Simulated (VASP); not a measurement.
## TeMoS: density of states with PBE+D3(BJ)

The system is TeMoS, a slab with vacuum.

```
Mo S Te
1.0
     3.27762    0.00000    0.00000
    -1.63881    2.83850    0.00000
     0.00000    0.00000   32.00000
Mo S Te
1 1 1
Cartesian
  0.0000 0.0000 16.1816
  0.0000 1.8923 17.6613
  1.6388 0.9462 14.1571
```

The cell was built by a generator and needn't be a form met in nature.

| Property | Result |
| --- | --- |
| Program | VASP 6.6.1 |
| Task | density of states |
| Functional | PBE |
| Dispersion | D3(BJ) |
| Potentials or basis | VASP PAW PBE potentials, release 64 (Mo_sv, S, Te) |
| Cutoff | 520 eV |
| k mesh | 12 × 12 × 1 |
| Occupations | gaussian, width 0.02 eV |
| Spin | no spin polarisation |
| Dipole correction | yes |
| k mesh for the DOS | 18 × 18 × 1 |
| Occupations for the DOS | tetrahedron |
| Further INCAR settings | ALGO = Fast; EDIFF = 1e-06 |

```yaml
Valence_electrons_inside_the_program's_atomic_spheres: Mo 12.39; S 3.69; Te 3.41
Dispersion_energy_per_atom: -0.368 eV
```

Levels at points of the mesh, in eV from the valence-band top:
| k point | band 9 | band 10 | band 11 | band 12 | band 13 | band 14 | band 15 | band 16 | band 17 |
| --- | --- | --- | --- | --- | --- | --- | --- | --- | --- |
| (0.00, 0.00, 0.00) | -3.10 | -3.10 | -0.45 | -0.45 | -0.41 | 1.56 | 1.56 | 3.37 | 4.35 |
| (0.50, 0.00, 0.00) | -4.09 | -3.31 | -2.65 | -1.41 | -0.43 | 1.43 | 1.44 | 3.38 | 3.49 |

States per cell in windows of 1 eV (zero at the valence-band top; states under -8 eV left out):
| from (eV) | total | Mo1_d | S2_p | Te3_p | Mo1_s | Mo1_p | Te3_s |
| --- | --- | --- | --- | --- | --- | --- | --- |
| -8.0 | 0.00 | 0.00 | 0.00 | 0.00 | 0.00 | 0.00 | 0.00 |
| -7.0 | 0.38 | 0.04 | 0.03 | 0.10 | 0.02 | 0.00 | 0.00 |
| -6.0 | 2.33 | 0.34 | 0.42 | 0.32 | 0.09 | 0.04 | 0.02 |
| -5.0 | 1.90 | 0.41 | 0.34 | 0.26 | 0.04 | 0.03 | 0.02 |
| -4.0 | 3.33 | 0.94 | 0.78 | 0.30 | 0.04 | 0.05 | 0.03 |
| -3.0 | 2.74 | 0.54 | 0.41 | 0.56 | 0.02 | 0.07 | 0.04 |
| -2.0 | 1.16 | 0.46 | 0.15 | 0.12 | 0.01 | 0.01 | 0.01 |
| -1.0 | 2.51 | 1.18 | 0.26 | 0.30 | 0.00 | 0.02 | 0.01 |
| 0.0 | 1.58 | 0.85 | 0.08 | 0.19 | 0.00 | 0.01 | 0.02 |
| 1.0 | 2.48 | 1.46 | 0.20 | 0.29 | 0.01 | 0.01 | 0.01 |
| 2.0 | 1.53 | 0.76 | 0.17 | 0.07 | 0.01 | 0.01 | 0.01 |
| 3.0 | 2.41 | 0.96 | 0.21 | 0.20 | 0.04 | 0.02 | 0.03 |
| 4.0 | 0.06 | 0.00 | 0.00 | 0.00 | 0.00 | 0.00 | 0.00 |
| 5.0 | 0.00 | 0.00 | 0.00 | 0.00 | 0.00 | 0.00 | 0.00 |
| 6.0 | 0.00 | 0.00 | 0.00 | 0.00 | 0.00 | 0.00 | 0.00 |

It took 3.8 min on 1 thread of Intel(R) Xeon(R) Platinum 8488C (Sapphire Rapids) (shared host), peak memory 0.47 GiB.

The run has no spin-orbit coupling, so splittings on Te are missing.
